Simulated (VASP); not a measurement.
Computed with PBEsol GGA, VASP's PBE PAW potentials (set 64) (plane waves; VASP).

The input files of a VASP run:

**INCAR**
```
SYSTEM = Li
PREC = Accurate
ENCUT = 520
EDIFF = 1E-7
NELM = 100
ALGO = Normal
LREAL = .FALSE.
LASPH = .TRUE.
ISMEAR = 0
SIGMA = 0.05
GGA = PS
LWAVE = .FALSE.
LCHARG = .FALSE.
LORBIT = 11
ICHARG = 11
```

KPOINTS:
```
k-points along high-symmetry lines
15
Line-mode
Reciprocal
  0.000000   0.000000   0.000000 ! GAMMA
  0.500000  -0.500000   0.500000 ! H

  0.500000  -0.500000   0.500000 ! H
  0.000000   0.000000   0.500000 ! N

  0.000000   0.000000   0.500000 ! N
  0.000000   0.000000   0.000000 ! GAMMA

  0.000000   0.000000   0.000000 ! GAMMA
  0.250000   0.250000   0.250000 ! P

  0.250000   0.250000   0.250000 ! P
  0.500000  -0.500000   0.500000 ! H

  0.250000   0.250000   0.250000 ! P
  0.000000   0.000000   0.500000 ! N
```

### POSCAR
```
Li
2.9669830
 -0.5773502195   0.5773502195   0.5773502195
  0.5773502195  -0.5773502195   0.5773502195
  0.5773502195   0.5773502195  -0.5773502195
Li
1
Direct
  0.0000000000   0.0000000000   0.0000000000
```

POTCAR, in this order: Li_sv (PBE.64 set). Program: vasp_std. Read from the step before: CHGCAR.

Output of the run:

**OUTCAR**
```
 ion  position               nearest neighbor table
   1  0.000  0.000  0.000-
  LATTYP: Found a body centered cubic cell.
 ALAT       =     3.4259765724
 Subroutine PRICEL returns:
 Original cell was already a primitive cell.
 Subroutine GETGRP returns: Found 48 space group operations
The static configuration has the point symmetry O_h .
The dynamic configuration has the point symmetry O_h .
 Subroutine INISYM returns: Found 48 space group operations
   k-points           NKPTS =     90   k-points in BZ     NKDIM =     90   number of bands    NBANDS=      5
   number of dos      NEDOS =    301   number of ions     NIONS =      1
   total plane-waves  NPLWV =  13824
   dimension x,y,z NGX =    24 NGY =   24 NGZ =   24
   dimension x,y,z NGXF=    48 NGYF=   48 NGZF=   48
   ions per type =               1
   PREC   = accura    normal or accurate (medium, high low for compatibility)
   ISTART =      0    job   : 0-new  1-cont  2-samecut
   ICHARG =     11    charge: 1-file 2-atom 10-const
   ISPIN  =      1    spin polarized calculation?
   LNONCOLLINEAR =      F non collinear calculations
   LSORBIT =      F    spin-orbit coupling
   INIWAV =      1    electr: 0-lowe 1-rand  2-diag
   ENCUT  =  520.0 eV  38.22 Ry    6.18 a.u.   5.52  5.52  5.52*2*pi/ulx,y,z
   NELM   =    100;   NELMIN=  2; NELMDL= -5     # of ELM steps
   EDIFF  = 0.1E-06   stopping-criterion for ELM
   LREAL  =      F    real-space projection
   NLSPLINE    = F    spline interpolate recip. space projectors
   LMAXMIX     =    2 max onsite mixed and CHGCAR
   VOSKOWN=      0    Vosko Wilk Nusair interpolation
   EDIFFG = 0.1E-05   stopping-criterion for IOM
   NSW    =      0    number of steps for IOM
   NBLOCK =      1;   KBLOCK =      1    inner block; outer block
   IBRION =     -1    ionic relax: 0-MD 1-quasi-New 2-CG
   NFREE  =      0    steps in history (QN), initial steepest desc. (CG)
   ISIF   =      2    stress and relaxation
   ISYM   =      2    0-nonsym 1-usesym 2-fastsym
   TEIN   =    0.0    initial temperature
   TEBEG  =    0.0;   TEEND  =   0.0 temperature during run
   SMASS  =  -3.00    Nose mass-parameter (am)
   PSTRESS=    0.0 pullay stress
   NELECT =       3.0000    total number of electrons
   EFERMI =   0.00;   METHOD = LEGACY
   ISMEAR =     0;   SIGMA  =   0.05  broadening in eV -4-tet -1-fermi 0-gaus
   IALGO  =     38    algorithm
   LDIAG  =      T    sub-space diagonalisation (order eigenvalues)
   IMIX   =      4    mixing-type and parameters
     AMIX     =   0.40;   BMIX     =  1.00
     AMIX_MAG =   1.60;   BMIX_MAG =  1.00
     AMIN     =   0.10
   GGA     = PS    functional components
   VOSKOWN =     0    Vosko Wilk Nusair interpolation
   LHFCALC =     F    Hartree Fock is set to
   LHFONE  =     F    Hartree Fock one center treatment
   AEXX    =    0.0000 exact exchange contribution
   IVDW    =     0    specifies the selected vdW correction
   LEPSILON=     F    determine dielectric tensor
   LRPA    =     F    only Hartree local field effects (RPA)
  energy-cutoff  :      520.00
  volume of cell :       20.11
      direct lattice vectors                 reciprocal lattice vectors
    -1.712988286  1.712988286  1.712988286     0.000000000  0.291887577  0.291887577
     1.712988286 -1.712988286  1.712988286     0.291887577  0.000000000  0.291887577
     1.712988286  1.712988286 -1.712988286     0.291887577  0.291887577  0.000000000
 k-point     1 :   0.0000 0.0000 0.0000  plane waves:     555
 k-point     2 :   0.0357-0.0357 0.0357  plane waves:     551
 k-point     3 :   0.0714-0.0714 0.0714  plane waves:     547
 k-point     4 :   0.1071-0.1071 0.1071  plane waves:     559
 k-point     5 :   0.1429-0.1429 0.1429  plane waves:     551
 k-point     6 :   0.1786-0.1786 0.1786  plane waves:     555
 k-point     7 :   0.2143-0.2143 0.2143  plane waves:     546
 k-point     8 :   0.2500-0.2500 0.2500  plane waves:     554
 k-point     9 :   0.2857-0.2857 0.2857  plane waves:     538
 k-point    10 :   0.3214-0.3214 0.3214  plane waves:     534
 k-point    11 :   0.3571-0.3571 0.3571  plane waves:     538
...
```

**OSZICAR**
```
       N       E                     dE             d eps       ncg     rms          rms(c)
DAV:   1    -0.297278818206E-02   -0.29728E-02   -0.72669E+02   925   0.413E+02
DAV:   2    -0.208771562771E+01   -0.20847E+01   -0.19958E+01  1205   0.565E+01
DAV:   3    -0.222875448944E+01   -0.14104E+00   -0.14097E+00  1135   0.957E+00
DAV:   4    -0.223326914811E+01   -0.45147E-02   -0.45147E-02  1165   0.158E+00
DAV:   5    -0.223333427839E+01   -0.65130E-04   -0.65130E-04  1175   0.155E-01
DAV:   6    -0.223333489636E+01   -0.61797E-06   -0.61794E-06  1185   0.139E-02
DAV:   7    -0.223333489942E+01   -0.30606E-08   -0.32449E-08   940   0.115E-03
   1 F= -.22333349E+01 E0= -.22332445E+01  d E =-.180725E-03
```

File OUTCAR:
```
 val. band max:        1.1792293362   @ k =   0.1071  -0.1071   0.5000

 cond. band min:       1.2948030724   @ k =   0.0893   0.0893   0.4107



 k-point     1 :       0.0000    0.0000    0.0000
  band No.  band energies     occupation
      1     -45.2494      2.00000
      2      -2.9158      2.00000
      3      15.3639      0.00000
      4      15.3639      0.00000
      5      15.3639      0.00000

 k-point     2 :       0.0357   -0.0357    0.0357
  band No.  band energies     occupation
      1     -45.2488      2.00000
      2      -2.8674      2.00000
      3      15.0876      0.00000
      4      15.0876      0.00000
      5      15.2417      0.00000

 k-point     3 :       0.0714   -0.0714    0.0714
  band No.  band energies     occupation
      1     -45.2472      2.00000
      2      -2.7219      2.00000
      3      14.3368      0.00000
      4      14.3369      0.00000
      5      14.9360      0.00000

 k-point     4 :       0.1071   -0.1071    0.1071
  band No.  band energies     occupation
      1     -45.2449      2.00000
      2      -2.4791      2.00000
      3      13.3179      0.00000
      4      13.3179      0.00000
      5      14.5605      0.00000

 k-point     5 :       0.1429   -0.1429    0.1429
  band No.  band energies     occupation
      1     -45.2416      2.00000
      2      -2.1368      2.00000
      3      12.2200      0.00000
      4      12.2200      0.00000
      5      14.1985      0.00000

 k-point     6 :       0.1786   -0.1786    0.1786
  band No.  band energies     occupation
      1     -45.2379      2.00000
      2      -1.6940      2.00000
      3      11.1460      0.00000
      4      11.1461      0.00000
      5      13.7421      0.00000

 k-point     7 :       0.2143   -0.2143    0.2143
  band No.  band energies     occupation
      1     -45.2338      2.00000
      2      -1.1479      2.00000
      3      10.1449      0.00000
      4      10.1449      0.00000
...
```

The density is held fixed in this step, so its total energy and stress have no physical meaning. Lithium is a metal: the "val. band max" and "cond. band min" are only the highest filled and lowest empty levels among the sampled points of the path, and the space between them is no band gap.

The structure comes from a measured Li entry (Im-3m) of the Crystallography Open Database, whose conditions weren't checked. It was relaxed first, which changed the volume by -7 %.
